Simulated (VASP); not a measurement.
# 1T-SrCl2 monolayer: relaxation and electronic structure, part 3 of 3

Wanted: how 1T-SrCl2 monolayer relaxes, and what it costs to take an electron out.

VASP 6.6.1; PBE with D3(BJ); plane waves and PAW (Cl, Sr_sv).

So far. Step 3 (Vacuum level and density of states): The vacuum level lies 8.02 eV above the highest filled level at the upper face; both faces agree, as the slab has next to no dipole. Step 4 (The slab in a field, field -0.1): Energy at zero smearing: -13.01365 eV.

### Step 5. The slab in a field, field 0.1

Contents of INCAR:

```
SYSTEM = SrCl2
PREC = Normal
ENCUT = 350
EDIFF = 1E-06
NELM = 120
ISMEAR = -1
SIGMA = 0.05
LREAL = .FALSE.
ALGO = Fast
GGA = PE
IVDW = 12
NBANDS = 18
LORBIT = 11
LWAVE = .FALSE.
LCHARG = .FALSE.
KPAR = 2
IDIPOL = 3
LDIPOL = .TRUE.
DIPOL = 0.5 0.5 0.5
EFIELD = 0.1
LVHAR = .TRUE.
```

Contents of POSCAR:

```
SrCl2
1.0
    4.3966410825      0.0000000000      0.0000000000
   -2.1983205412      3.8076028687      0.0000000000
    0.0000000000      0.0000000000     21.4708469102
Cl Sr
2 1
Direct
    0.6666666667      0.3333333333      0.4335793307
    0.3333333333      0.6666666667      0.5664206693
    0.0000000000      0.0000000000      0.5000000000
```

Contents of KPOINTS:

```
Automatic mesh
0
Gamma
12 12 1
0 0 0
```

The projector-augmented-wave data sets are Cl and Sr_sv (PBE family, release 64).

Command:

```bash
mpirun -np 2 vasp_std
```

What it wrote:

```text
[... set-up lines as in an earlier step ...]
 entering main loop
       N       E                     dE             d eps       ncg     rms          rms(c)
DAV:   1     0.151086594817E+03    0.15109E+03   -0.81412E+03   836   0.707E+02
DAV:   2     0.977919529918E+01   -0.14131E+03   -0.13817E+03   930   0.180E+02
DAV:   3    -0.123989462437E+02   -0.22178E+02   -0.22128E+02  1022   0.692E+01
DAV:   4    -0.130229100823E+02   -0.62396E+00   -0.62301E+00  1112   0.115E+01
DAV:   5    -0.130334181437E+02   -0.10508E-01   -0.10505E-01  1108   0.121E+00    0.154E+01
RMM:   6    -0.126347203458E+02    0.39870E+00   -0.76885E-01   866   0.396E+00    0.935E+00
RMM:   7    -0.126503001185E+02   -0.15580E-01   -0.10733E+00   923   0.469E+00    0.173E+00
RMM:   8    -0.126279575931E+02    0.22343E-01   -0.11684E-01   910   0.185E+00    0.574E-01
RMM:   9    -0.126295029694E+02   -0.15454E-02   -0.11526E-02  1000   0.538E-01    0.247E-01
RMM:  10    -0.126297997691E+02   -0.29680E-03   -0.43057E-03  1032   0.297E-01    0.933E-02
RMM:  11    -0.126299421461E+02   -0.14238E-03   -0.15312E-03  1163   0.159E-01    0.116E-01
RMM:  12    -0.126301811861E+02   -0.23904E-03   -0.68506E-04  1190   0.914E-02    0.429E-02
RMM:  13    -0.126305288306E+02   -0.34764E-03   -0.29957E-04  1071   0.761E-02    0.295E-02
RMM:  14    -0.126308831003E+02   -0.35427E-03   -0.23846E-04  1138   0.561E-02    0.420E-02
RMM:  15    -0.126312263857E+02   -0.34329E-03   -0.82298E-05  1088   0.430E-02    0.139E-02
RMM:  16    -0.126313179628E+02   -0.91577E-04   -0.46558E-05  1131   0.254E-02    0.840E-03
RMM:  17    -0.126314018466E+02   -0.83884E-04   -0.19347E-05  1083   0.177E-02    0.829E-03
RMM:  18    -0.126314235892E+02   -0.21743E-04   -0.94323E-06   919   0.117E-02    0.287E-03
RMM:  19    -0.126314290651E+02   -0.54759E-05   -0.49011E-06   835   0.840E-03    0.196E-03
RMM:  20    -0.126314362646E+02   -0.71996E-05   -0.26703E-06   821   0.666E-03    0.122E-03
RMM:  21    -0.126314418243E+02   -0.55596E-05   -0.18580E-06   757   0.535E-03    0.602E-04
RMM:  22    -0.126314423336E+02   -0.50934E-06   -0.64370E-07   646   0.409E-03
   1 F= -.13013651E+02 E0= -.13013651E+02  d E =-.120583E-09
```

The job ended after 18 s (2 MPI ranks of AMD EPYC 9R45, shared host; peak memory 0.42 GiB).

From OUTCAR (step 5):

```text
   NELECT =      24.0000    total number of electrons

 dipolmoment           0.000000      0.000000      0.032223 electrons x Angstroem

 E-fermi :  -5.0828

 k-point     1 :       0.0000    0.0000    0.0000
  band No.  band energies     occupation
    ...
      8      -7.1536      2.00000
      9      -7.1536      2.00000
     10      -6.3539      2.00000
     11      -6.3539      2.00000
     12      -6.3082      2.00000
     13      -0.3694      0.00000
     14       0.7342      0.00000
     15       0.7342      0.00000
     16       0.9270      0.00000
     17       1.4101      0.00000
    ...

 Edisp (eV)   -0.38221

  Total       0.01282     0.01282    -0.06368     0.00000     0.00000     0.00000
  in kB       0.05716     0.05716    -0.28384     0.00000     0.00000     0.00000
  external pressure =       -0.06 kB  Pullay stress =        0.00 kB

 POSITION                                       TOTAL-FORCE (eV/Angst)
 -----------------------------------------------------------------------------------
      2.19832      1.26920      9.30932        -0.000000     -0.000000      0.050875
     -0.00000      2.53840     12.16153        -0.000000      0.000000      0.019729
      0.00000      0.00000     10.73542         0.000000     -0.000000     -0.070604
 -----------------------------------------------------------------------------------
    total drift:                                0.000000      0.000000      0.000234

  FREE ENERGIE OF THE ION-ELECTRON SYSTEM (eV)
  ---------------------------------------------------
  free  energy   TOTEN  =       -13.0136514038 eV

  energy  without entropy=      -13.0136514037  energy(sigma->0) =      -13.01365140

 vacuum level on the upper side and lower side of the slab         0.953         2.664

[... 8 parts as in an earlier step ...]

[... 9 further parts left out ...]
```

Numbers from this step:

```
Fermi energy  : -5.083 eV
dipole moment : 0, 0, 0.03222 e·Å
```

The planar average of the electrostatic potential oscillates, so the rows of the table below give means over windows of 1 Å about each position, cut where the curve ends. Its maxima inside the range that stand out by 2 % of the span (Å: eV): 0.4: 7.75, 10.2: -0.753, 11.3: -0.790, 14.2: 6.68. Its minima: 9.4: -4.67, 10.7: -1.74, 12.1: -4.75, 21.0: 6.04.

Zero at the Fermi level. The planar average of the electrostatic potential by height; means over each step:

```tsv
height (Å)	planar average of the electrostatic potential (eV)
0	7.47
1	7.69
2	7.59
3	7.49
4	7.39
5	7.29
6	7.19
7	7.07
8	6.41
9	-0.991
10	-1.94
11	-1.33
12	-3.44
13	4.01
14	6.63
15	6.63
16	6.54
17	6.44
18	6.34
19	6.24
20	6.14
21	6.12
```

Force by atom:

```tsv
atom	x (eV/Å)	y (eV/Å)	z (eV/Å)	size
Cl1	0.0000	0.0000	0.0509	0.0509
Cl2	0.0000	0.0000	0.0197	0.0197
Sr3	0.0000	0.0000	-0.0706	0.0706
```

Energy at zero smearing: -13.01365 eV.

### Step 6. Putting the energies together

This step: slab, PBE + D3(BJ); plane waves and PAW (VASP 6.6.1).

Derived from the runs above.

Numbers from this step:

| Item | Value |
| --- | --- |
| polarisability per area of the slab or monolayer | 0.2772 Å |
| ionisation potential at the upper face | 8.020 eV |

VASP counts both for electrons: a positive EFIELD is a field along -c, and a positive dipole, in electrons times A, points along -c. Field, by row:

```tsv
EFIELD (eV/Å)	dipole along z (e Å)	energy change (eV)
-0.1	-0.03222	-0.001612
0	0	0
0.1	0.03222	-0.001612
```

The polarisability is the slope of the dipole against the field, as a volume for each unit of area.

### Step 7. Results

- ionisation potential of the clean slab: 8.02 eV
- polarisability per area of the slab or monolayer: 0.277 Å

**Reading.** The ionisation potential is 8.02 eV at both faces. The atom that ends on top (Cl) moved inwards by 0.31 Å, counted from the mean of all atoms. Semilocal band edges put the ionisation potential too low and the gap too small. The slab has a gap, so the level below the vacuum is counted from the highest filled level.

[Lines on the potential files, build, host, timing and source positions are cut from VASP's logs without a mark.]

[Logs are printed without paths, hosts, clocks, repeated set-up lines and the standing remarks that a program may print on its own settings, such as how far it seeks lower states.]

[Hosts, paths, dates, database ids (printed as entryN), source tags and the programs' standing remarks are cut or masked in the printed files.]

[Runs that stopped without an error message from VASP are left out.]

[In band tables of VASP the shares of atoms and orbitals are scaled to a sum of 1 inside the atoms' spheres.]
